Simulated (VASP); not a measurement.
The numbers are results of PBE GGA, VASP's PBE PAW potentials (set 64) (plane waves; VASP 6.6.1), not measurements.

The input files of a VASP run:

### INCAR
```
# general
SYSTEM   =  Yb
PREC     =  Accurate
ENCUT    =  300   # plane-wave cut-off (eV)
LREAL    =  .FALSE.
LASPH    =  .TRUE.   # aspherical one-centre terms

# electronic loop
EDIFF    =  1E-6   # SCF stop (eV)
NELM     =  100
ALGO     =  Normal
LMAXMIX  =  6   # l cut-off of mixed one-centre charges

# smearing
ISMEAR   =  -1
SIGMA    =  0.1

# functional
GGA      =  PE

# ions
ISIF     =  2

# output
LWAVE    =  .FALSE.
LCHARG   =  .FALSE.
```

**POSCAR**
```
Yb
1
    0.0000000000     2.7518710000     2.7518710000
    2.7518710000     0.0000000000     2.7518710000
    2.7518710000     2.7518710000     0.0000000000
Yb
1
Direct
  0.0000000000   0.0000000000   0.0000000000
```

KPOINTS:
```
Regular mesh
0
G
 7 7 7
0 0 0
```

POTCAR, in this order: Yb_2 (PBE.64 set). Program: vasp_std.

Output of the run:

OUTCAR:
```
 ion  position               nearest neighbor table
   1  0.000  0.000  0.000-
  LATTYP: Found a face centered cubic cell.
 ALAT       =     5.5037420000
 Subroutine PRICEL returns:
 Original cell was already a primitive cell.
 Subroutine GETGRP returns: Found 48 space group operations
The static configuration has the point symmetry O_h .
The dynamic configuration has the point symmetry O_h .
 Subroutine INISYM returns: Found 48 space group operations
 Subroutine IBZKPT returns following result:
 Found     20 irreducible k-points:

 Following reciprocal coordinates:
            Coordinates               Weight
  0.000000  0.000000  0.000000      1.000000
  0.142857  0.000000  0.000000      8.000000
  0.285714  0.000000  0.000000      8.000000
  0.428571  0.000000  0.000000      8.000000
  0.142857  0.142857  0.000000      6.000000
  0.285714  0.142857  0.000000     24.000000
  0.428571  0.142857  0.000000     24.000000
 -0.428571  0.142857  0.000000     24.000000
 -0.285714  0.142857  0.000000     24.000000
 -0.142857  0.142857  0.000000     12.000000
  0.285714  0.285714  0.000000      6.000000
  0.428571  0.285714  0.000000     24.000000
 -0.428571  0.285714  0.000000     24.000000
 -0.285714  0.285714  0.000000     12.000000
  0.428571  0.428571  0.000000      6.000000
 -0.428571  0.428571  0.000000     12.000000
  0.428571  0.285714  0.142857     24.000000
 -0.428571  0.285714  0.142857     48.000000
 -0.428571  0.428571  0.142857     24.000000
 -0.285714  0.428571  0.142857     24.000000
   k-points           NKPTS =     20   k-points in BZ     NKDIM =     20   number of bands    NBANDS=      8
   number of dos      NEDOS =    301   number of ions     NIONS =      1
   total plane-waves  NPLWV =  13824
   dimension x,y,z NGX =    24 NGY =   24 NGZ =   24
   dimension x,y,z NGXF=    48 NGYF=   48 NGZF=   48
...
```

**OSZICAR**
```
       N       E                     dE             d eps       ncg     rms          rms(c)
DAV:   1     0.104746723358E+01    0.10475E+01   -0.34134E+03   360   0.585E+02
DAV:   2    -0.145108366435E+01   -0.24986E+01   -0.24865E+01   368   0.374E+01
DAV:   3    -0.146933476908E+01   -0.18251E-01   -0.18211E-01   520   0.360E+00
DAV:   4    -0.146936700903E+01   -0.32240E-04   -0.32239E-04   400   0.987E-02
DAV:   5    -0.146936702827E+01   -0.19243E-07   -0.19330E-07   416   0.317E-03    0.770E+00
DAV:   6    -0.147783155741E+01   -0.84645E-02   -0.12329E-03   384   0.325E-01    0.461E+00
DAV:   7    -0.148272265777E+01   -0.48911E-02   -0.26636E-03   384   0.502E-01    0.529E-02
DAV:   8    -0.148274021763E+01   -0.17560E-04   -0.63538E-05   368   0.760E-02    0.152E-02
DAV:   9    -0.148274382465E+01   -0.36070E-05   -0.67438E-06   440   0.255E-02    0.353E-03
DAV:  10    -0.148274266452E+01    0.11601E-05   -0.25460E-06   336   0.126E-02    0.262E-03
DAV:  11    -0.148274270192E+01   -0.37395E-07   -0.79498E-08   184   0.253E-03
   1 F= -.14827427E+01 E0= -.14665366E+01  d E =-.324122E-01
```

File OUTCAR:
```
------------------------ aborting loop because EDIFF is reached ----------------------------------------
  FORCE on cell =-STRESS in cart. coord.  units (eV):
  Direction    XX          YY          ZZ          XY          YZ          ZX
  --------------------------------------------------------------------------------------
  Total       -0.1236372     -0.1236372     -0.1236372     -0.0000000     -0.0000000     -0.0000000
  in kB       -4.7527573     -4.7527573     -4.7527573     -0.0000000     -0.0000000     -0.0000000
  external PRESSURE =      -4.7527573 kB  Pullay stress =       0.0000000 kB
  volume of cell :       41.68
      direct lattice vectors                 reciprocal lattice vectors
     0.000000000  2.751871000  2.751871000    -0.181694563  0.181694563  0.181694563
     2.751871000  0.000000000  2.751871000     0.181694563 -0.181694563  0.181694563
     2.751871000  2.751871000  0.000000000     0.181694563  0.181694563 -0.181694563
 POSITION                                       TOTAL-FORCE (eV/Angst)
 -----------------------------------------------------------------------------------
      0.00000      0.00000      0.00000        -0.000000     -0.000000     -0.000000
 -----------------------------------------------------------------------------------
    total drift:                               -0.000000      0.000000     -0.000000
  FREE ENERGIE OF THE ION-ELECTRON SYSTEM (eV)
  ---------------------------------------------------
  free  energy   TOTEN  =        -1.4827427019 eV

  energy  without entropy=       -1.4503304851  energy(sigma->0) =       -1.46653659
```
(Selected blocks of OUTCAR.)

**OUTCAR**
```
 val. band max:        0.9089223401   @ k =  -0.4286   0.2857   0.0000

 cond. band min:       1.3453243914   @ k =  -0.2857   0.4286   0.1429


 Fermi energy:         1.3044057143

 k-point     1 :       0.0000    0.0000    0.0000
  band No.  band energies     occupation
      1     -21.9060      2.00000
      2     -21.9060      2.00000
      3     -21.9060      2.00000
      4      -3.5093      2.00000
      5       4.2981      0.00000
      6       4.2981      0.00000
      7       4.2981      0.00000
      8       6.2160      0.00000

 k-point     2 :       0.1429    0.0000    0.0000
  band No.  band energies     occupation
      1     -21.9493      2.00000
      2     -21.9119      2.00000
      3     -21.9119      2.00000
      4      -3.1004      2.00000
      5       3.7000      0.00000
      6       4.4622      0.00000
      7       4.4622      0.00000
      8       5.9998      0.00000

 k-point     3 :       0.2857    0.0000    0.0000
  band No.  band energies     occupation
      1     -22.0449      2.00000
      2     -21.9251      2.00000
      3     -21.9251      2.00000
      4      -1.9914      2.00000
      5       2.6295      0.00000
      6       4.4183      0.00000
      7       4.4183      0.00000
      8       6.3198      0.00000

 k-point     4 :       0.4286    0.0000    0.0000
  band No.  band energies     occupation
      1     -22.1198      2.00000
      2     -21.9357      2.00000
      3     -21.9357      2.00000
      4      -0.6414      2.00000
      5       1.6359      0.07011
      6       4.1285      0.00000
      7       4.1285      0.00000
      8       7.3666      0.00000

 k-point     5 :       0.1429    0.1429    0.0000
  band No.  band energies     occupation
      1     -21.9481      2.00000
      2     -21.9216      2.00000
      3     -21.9216      2.00000
      4      -2.9645      2.00000
      5       3.5757      0.00000
      6       4.5661      0.00000
      7       4.5661      0.00000
...
```

The 4f electrons are frozen in the core of the lanthanide potential, so the 4f levels are missing from the bands. In divalent Yb this shell is full and carries no moment. The run gives a metal, with partly filled states at the Fermi level: the "val. band max" and "cond. band min" lines don't mark a gap.

The structure comes from a computed database's Yb entry; how it stands against other phases isn't given here. The cell was not relaxed at this level.
